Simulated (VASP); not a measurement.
# SrMnO3 (Pm-3m) in VASP: notebook, part 3 of 3

VASP 6.6.1.

## (4) Single point, PBE+U, collinear spin, typed start

INCAR

```
SYSTEM = SrMnO3
PREC = Accurate ; ENCUT = 520
EDIFF = 1E-6 ; ISMEAR = -1
SIGMA = 0.054 ; LREAL = .False.
LASPH = .True. ; NELM = 150
ALGO = Fast ; ISIF = 2
LWAVE = .False. ; LCHARG = .False.
ISPIN = 2 ; MAGMOM = 2.6 0 0 0 0
LORBIT = 11 ; LMAXMIX = 4
LDAU = .True. ; LDAUTYPE = 2
LDAUL = 2 -1 -1 ; LDAUU = 2.53 0 0
LDAUJ = 0 0 0 ; LDAUPRINT = 1
GGA = PE ; NBANDS = 32
ISYM = 0
```

KPOINTS

```
Automatic mesh
0
Gamma
  5 5 5
  0 0 0
```

POSCAR

```
SrMnO3
1.0
    3.8036803100      0.0000000000      0.0000000000
    0.0000000000      3.8036803100      0.0000000000
    0.0000000000      0.0000000000      3.8036803100
Mn O Sr
1 3 1
Direct
    0.0000000000      0.0000000000      0.0000000000
    0.5000000000      0.0000000000      0.0000000000
    0.0000000000      0.5000000000      0.0000000000
    0.0000000000      0.0000000000      0.5000000000
    0.5000000000      0.5000000000      0.5000000000
```

Potentials or basis: VASP PAW PBE potentials, release 64 (Mn_pv, O, Sr_sv).

Command:

```console
cat potpaw_PBE.64/Mn_pv/POTCAR potpaw_PBE.64/O/POTCAR potpaw_PBE.64/Sr_sv/POTCAR > POTCAR
mpirun -np 1 vasp_std > vasp.out
```

OUTCAR:

```text
SYSTEM = SrMnO3
   PREC = Accurate
   ENCUT = 520
   EDIFF = 1E-6
   ISMEAR = -1
   LREAL = .False.
   LASPH = .True.
   NELM = 150
   ISIF = 2
   ISPIN = 2
   LORBIT = 11
   GGA = PE
   ISYM = 0

 ion  position               nearest neighbor table
   1  0.000  0.000  0.000-   2 1.90   3 1.90   4 1.90   4 1.90   3 1.90   2 1.90   5 3.29   5 3.29
                             5 3.29   5 3.29   5 3.29   5 3.29   5 3.29   5 3.29
   2  0.500  0.000  0.000-   1 1.90   1 1.90   5 2.69   5 2.69   5 2.69   5 2.69
   3  0.000  0.500  0.000-   1 1.90   1 1.90   5 2.69   5 2.69   5 2.69   5 2.69
   4  0.000  0.000  0.500-   1 1.90   1 1.90   5 2.69   5 2.69   5 2.69   5 2.69
   5  0.500  0.500  0.500-   2 2.69   3 2.69   4 2.69   2 2.69   3 2.69   2 2.69   4 2.69   2 2.69
                             3 2.69   4 2.69   3 2.69   4 2.69   1 3.29   1 3.29   1 3.29   1 3.29

IMPORTANT INFORMATION: All symmetrisations will be switched off!
NOSYMM: (Re-)initialisation of all symmetry stuff for point group C_1.

----------------------------------------------------------------------------------------

                                     Primitive cell

  volume of cell :      55.0316

  direct lattice vectors                    reciprocal lattice vectors
     3.803680310  0.000000000  0.000000000     0.262903272  0.000000000  0.000000000
     0.000000000  3.803680310  0.000000000     0.000000000  0.262903272  0.000000000
     0.000000000  0.000000000  3.803680310     0.000000000  0.000000000  0.262903272

  length of vectors
     3.803680310  3.803680310  3.803680310     0.262903272  0.262903272  0.262903272

  position of ions in fractional coordinates (direct lattice)
     0.000000000  0.000000000  0.000000000
     0.500000000  0.000000000  0.000000000
     0.000000000  0.500000000  0.000000000
     0.000000000  0.000000000  0.500000000
     0.500000000  0.500000000  0.500000000

  ion indices of the primitive-cell ions
   primitive index   ion index
                 1           1
                 2           2
                 3           3
                 4           4
                 5           5

----------------------------------------------------------------------------------------

 KPOINTS: Automatic mesh

Automatic generation of k-mesh.
 Grid dimensions read from file:
 generate k-points for:    5    5    5

 Generating k-lattice:

  Cartesian coordinates                     Fractional coordinates (reciprocal lattice)
     0.052580654  0.000000000  0.000000000     0.200000000  0.000000000  0.000000000
     0.000000000  0.052580654  0.000000000     0.000000000  0.200000000  0.000000000
     0.000000000  0.000000000  0.052580654     0.000000000  0.000000000  0.200000000

  Length of vectors
     0.052580654  0.052580654  0.052580654

  Shift w.r.t. Gamma in fractional coordinates (k-lattice)
     0.000000000  0.000000000  0.000000000

 Subroutine IBZKPT returns following result:
[... 90 lines left out ...]

atom =   1  type =  1  l = 2

 onsite density matrix

spin component  1

  0.9672  0.0000  0.0000  0.0000 -0.0000
  0.0000  0.9672  0.0000 -0.0000  0.0000
  0.0000  0.0000  0.4961 -0.0000 -0.0000
  0.0000 -0.0000 -0.0000  0.9672  0.0000
 -0.0000  0.0000 -0.0000  0.0000  0.4962

spin component  2

  0.1327 -0.0000 -0.0000  0.0000 -0.0000
 -0.0000  0.1327 -0.0000 -0.0000 -0.0000
 -0.0000 -0.0000  0.3099  0.0000  0.0000
  0.0000 -0.0000  0.0000  0.1327  0.0000
 -0.0000 -0.0000  0.0000  0.0000  0.3099

 occupancies and eigenvectors

  o =  0.1327  v =  0.0000  0.0000  0.0000  0.0000  0.0000 -0.0038  0.0325 -0.0000  0.9995 -0.0000      0.0000  0.0000  0.0000  0.0000  0.0000  0.0000  0.0000  0.0000  0.0000  0.0000
  o =  0.1327  v =  0.0000  0.0000  0.0000  0.0000  0.0000 -0.0211 -0.9993 -0.0000  0.0324 -0.0000      0.0000  0.0000  0.0000  0.0000  0.0000  0.0000  0.0000  0.0000  0.0000  0.0000
  o =  0.1327  v =  0.0000  0.0000  0.0000  0.0000  0.0000  0.9998 -0.0210  0.0000  0.0045  0.0000      0.0000  0.0000  0.0000  0.0000  0.0000  0.0000  0.0000  0.0000  0.0000  0.0000
  o =  0.3099  v =  0.0000  0.0000  0.0000  0.0000  0.0000  0.0000  0.0000  0.0320 -0.0000 -0.9995      0.0000  0.0000  0.0000  0.0000  0.0000  0.0000  0.0000  0.0000  0.0000  0.0000
  o =  0.3099  v =  0.0000  0.0000  0.0000  0.0000  0.0000 -0.0000 -0.0000  0.9995  0.0000  0.0320      0.0000  0.0000  0.0000  0.0000  0.0000  0.0000  0.0000  0.0000  0.0000  0.0000
  o =  0.4961  v =  0.0000  0.0000 -0.9987 -0.0000 -0.0513  0.0000  0.0000  0.0000  0.0000  0.0000      0.0000  0.0000  0.0000  0.0000  0.0000  0.0000  0.0000  0.0000  0.0000  0.0000
  o =  0.4962  v = -0.0000  0.0000  0.0513  0.0000 -0.9987  0.0000  0.0000  0.0000  0.0000  0.0000      0.0000  0.0000  0.0000  0.0000  0.0000  0.0000  0.0000  0.0000  0.0000  0.0000
  o =  0.9672  v =  1.0000 -0.0068  0.0000 -0.0042 -0.0000  0.0000  0.0000  0.0000  0.0000  0.0000      0.0000  0.0000  0.0000  0.0000  0.0000  0.0000  0.0000  0.0000  0.0000  0.0000
  o =  0.9672  v =  0.0069  0.9996  0.0000  0.0283  0.0000  0.0000  0.0000  0.0000  0.0000  0.0000      0.0000  0.0000  0.0000  0.0000  0.0000  0.0000  0.0000  0.0000  0.0000  0.0000
  o =  0.9672  v = -0.0040  0.0284  0.0000 -0.9996 -0.0000  0.0000  0.0000  0.0000  0.0000  0.0000      0.0000  0.0000  0.0000  0.0000  0.0000  0.0000  0.0000  0.0000  0.0000  0.0000

 number of electron      40.9999987 magnetization       3.2201985

 Free energy of the ion-electron system (eV)
  ---------------------------------------------------
  ext. energy  EPLUGINS =         0.00000000
  ---------------------------------------------------
  free energy    TOTEN  =       -34.82298483 eV

  energy without entropy =      -34.81051053  energy(sigma->0) =      -34.81674768

 E-fermi :   4.1627     XC(G=0): -11.6809

 val. band max:        4.0970989982   @ k =  -0.2000   0.4000   0.4000
 cond. band min:       4.2008746742   @ k =   0.4000   0.4000   0.4000
 fundamental gap:      0.1037756760
 Fermi energy:         4.1627396761

 spin component 1

 k-point     1 :       0.0000    0.0000    0.0000
  band No.  band energies     occupation
      1     -46.0949      1.00000
      2     -46.0948      1.00000
      3     -46.0948      1.00000
      4     -28.1346      1.00000
      5     -14.0285      1.00000
      6     -12.5642      1.00000
[... 1673 lines left out ...]
     31      18.0614      0.00000
     32      19.3703      0.00000

 [... further k-points ...]

------------------------ aborting loop because EDIFF is reached ----------------------------------------

  FORCE on cell =-STRESS in cart. coord.  units (eV):
  Direction    XX          YY          ZZ          XY          YZ          ZX
  --------------------------------------------------------------------------------------
  -------------------------------------------------------------------------------------
  Total        2.7012227      2.7012085      2.7009145     -0.0000025      0.0000015     -0.0000023
  in kB       78.6427977     78.6423834     78.6338236     -0.0000732      0.0000434     -0.0000682
  external PRESSURE =      78.6396682 kB  Pullay stress =       0.0000000 kB

 VOLUME and BASIS-vectors are now :
 -----------------------------------------------------------------------------
  energy-cutoff  :      520.00
  volume of cell :       55.03
      direct lattice vectors                 reciprocal lattice vectors
     3.803680310  0.000000000  0.000000000     0.262903272  0.000000000  0.000000000
     0.000000000  3.803680310  0.000000000     0.000000000  0.262903272  0.000000000
     0.000000000  0.000000000  3.803680310     0.000000000  0.000000000  0.262903272

 POSITION                                       TOTAL-FORCE (eV/Angst)
 -----------------------------------------------------------------------------------
      0.00000      0.00000      0.00000         0.000001      0.000001      0.000000
      1.90184      0.00000      0.00000         0.000001      0.000002      0.000001
      0.00000      1.90184      0.00000        -0.000002      0.000000      0.000002
      0.00000      0.00000      1.90184        -0.000002     -0.000001     -0.000000
      1.90184      1.90184      1.90184         0.000002     -0.000001     -0.000003
 -----------------------------------------------------------------------------------
    total drift:                               -0.000009     -0.000004      0.000007

  FREE ENERGIE OF THE ION-ELECTRON SYSTEM (eV)
  ---------------------------------------------------
  free  energy   TOTEN  =       -34.8229848268 eV

  energy  without entropy=      -34.8105105322  energy(sigma->0) =      -34.81674768

 total charge

# of ion       s       p       d       tot
------------------------------------------
    1        0.335   6.444   4.878  11.658
    2        1.561   3.478   0.000   5.039
    3        1.561   3.478   0.000   5.039
    4        1.561   3.478   0.000   5.039
    5        2.002   5.812   0.230   8.044
--------------------------------------------------
tot          7.022  22.689   5.109  34.820

 magnetization (x)

# of ion       s       p       d       tot
------------------------------------------
    1        0.005   0.011   2.875   2.891
    2        0.001   0.063   0.000   0.064
    3        0.001   0.063   0.000   0.064
    4        0.001   0.063   0.000   0.064
    5        0.001   0.002   0.005   0.008
--------------------------------------------------
tot          0.009   0.204   2.880   3.092
```

Run time: 1.9 min. Hardware: 1 thread of Intel Xeon 6975P-C (Granite Rapids), shared host; peak memory 0.3 GiB.

What came out:

```yaml
Free_energy: -34.8230 eV
Pressure: 7.9 GPa
Band_gap_on_the_k_mesh: none (metal or under the smearing width)
Net_moment: 3.22 μB per cell
Site_moments: Mn +2.89; O +0.06; Sr +0.01 μB
Valence_electrons_inside_the_program's_atomic_spheres: Mn 11.66; O 5.04; Sr 8.04
```

Eigenvalues of the final occupation matrices:
```
    site  spin  trace               eigenvalues
site 1 d     1   3.89  0.50 0.50 0.97 0.97 0.97
site 1 d     2   1.02  0.13 0.13 0.13 0.31 0.31
```

Caveat: a cell with one magnetic atom can't hold antiferromagnetic order, which such compounds often take.
